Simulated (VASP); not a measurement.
VASP runs on GaCuSe$_{2}$ (space group I-42d) share one base input (PBE GGA, plane waves, VASP's PBE PAW potentials (set 64)) and change the settings named in each case.

**POSCAR**
```
GaCuSe2
6.8743150
 -0.4105689076   0.4105689076   0.8141660660
  0.4105689076  -0.4105689076   0.8141660660
  0.4105689076   0.4105689076  -0.8141660660
Ga Cu Se
2 2 4
Direct
  0.2500000000   0.7500000000   0.5000000000
  0.5000000000   0.5000000000   0.0000000000
  0.7500000000   0.2500000000   0.5000000000
  0.0000000000   0.0000000000   0.0000000000
  0.1212200000   0.1250000000   0.4962200000
  0.8750000000   0.3712200000   0.9962200000
  0.6287800000   0.6250000000   0.5037800000
  0.3750000000   0.8787800000   0.0037800000
```

File KPOINTS:
```
K-points
0
G
3 3 3
```

**INCAR**
```
ALGO  =  Normal
EDIFF  =  1E-6
ENCUT  =  300
GGA  =  PE
ISIF  =  2
ISMEAR  =  0
LASPH  =  .True.
LCHARG  =  .False.
LMAXMIX  =  4
LREAL  =  .False.
LWAVE  =  .False.
NELM  =  100
PREC  =  Accurate
SIGMA  =  0.1
SYSTEM  =  GaCuSe2
```

POTCAR, in this order: Ga_d Cu Se (PBE.64 set). Program: vasp_std.

```json
[
 {"change": "base run", "E(σ→0) (eV/atom)": "-3.8834", "pressure (GPa)": "0.89", "largest force (eV/Å)": "0.105", "gap on the mesh (eV)": "0.10", "−TS (eV)": "-0.0036"},
 {"change": "GGA removed, POTCAR Ga_d Cu Se (LDA.64 set)", "E(σ→0) (eV/atom)": "[?]", "pressure (GPa)": "[?]", "largest force (eV/Å)": "[?]", "gap on the mesh (eV)": "[?]", "−TS (eV)": "[?]"},
 {"change": "GGA_COMPAT = .FALSE., LNONCOLLINEAR = .TRUE., LSORBIT = .TRUE., MAGMOM = 0.0 0.0 0.0 0.0 0.0 0.0 0.0 0.0 0.0 0.0 0.0 0.0 0.0 0.0 0.0 0.0 0.0 0.0 0.0 0.0 0.0 0.0 0.0 0.0, program vasp_ncl", "E(σ→0) (eV/atom)": "-3.8955", "pressure (GPa)": "0.87", "largest force (eV/Å)": "0.112", "gap on the mesh (eV)": "0.07", "−TS (eV)": "-0.0043"},
 {"change": "KPOINTS 5×5×5 Γ-centred mesh", "E(σ→0) (eV/atom)": "[?]", "pressure (GPa)": "[?]", "largest force (eV/Å)": "[?]", "gap on the mesh (eV)": "[?]", "−TS (eV)": "[?]"},
 {"change": "LDAU = .TRUE., LDAUJ = 0 0 0, LDAUL = -1 2 -1, LDAUTYPE = 2, LDAUU = 0 1.0 0", "E(σ→0) (eV/atom)": "-3.8035", "pressure (GPa)": "0.87", "largest force (eV/Å)": "0.071", "gap on the mesh (eV)": "0.19", "−TS (eV)": "-0.0019"}
]
```

### Question
What belongs in the gaps?

### Answer

- GGA removed, POTCAR Ga_d Cu Se (LDA.64 set), E(σ→0) (eV/atom): -4.5913
- GGA removed, POTCAR Ga_d Cu Se (LDA.64 set), pressure (GPa): -4.61
- GGA removed, POTCAR Ga_d Cu Se (LDA.64 set), largest force (eV/Å): 0.189
- GGA removed, POTCAR Ga_d Cu Se (LDA.64 set), gap on the mesh (eV): 0.00
- GGA removed, POTCAR Ga_d Cu Se (LDA.64 set), −TS (eV): -0.0055
- KPOINTS 5×5×5 Γ-centred mesh, E(σ→0) (eV/atom): -3.8889
- KPOINTS 5×5×5 Γ-centred mesh, pressure (GPa): 0.84
- KPOINTS 5×5×5 Γ-centred mesh, largest force (eV/Å): 0.119
- KPOINTS 5×5×5 Γ-centred mesh, gap on the mesh (eV): 0.10
- KPOINTS 5×5×5 Γ-centred mesh, −TS (eV): -0.0008

Energies of different potentials or functionals have different zeros. At this cut-off the stress carries a Pulay error, which pulls relaxed volumes low.

The structure comes from a computed database's GaCuSe2 entry; how it stands against other phases isn't given here. The cell was not relaxed at this level, forces remain on its atoms, and it may have been scaled.
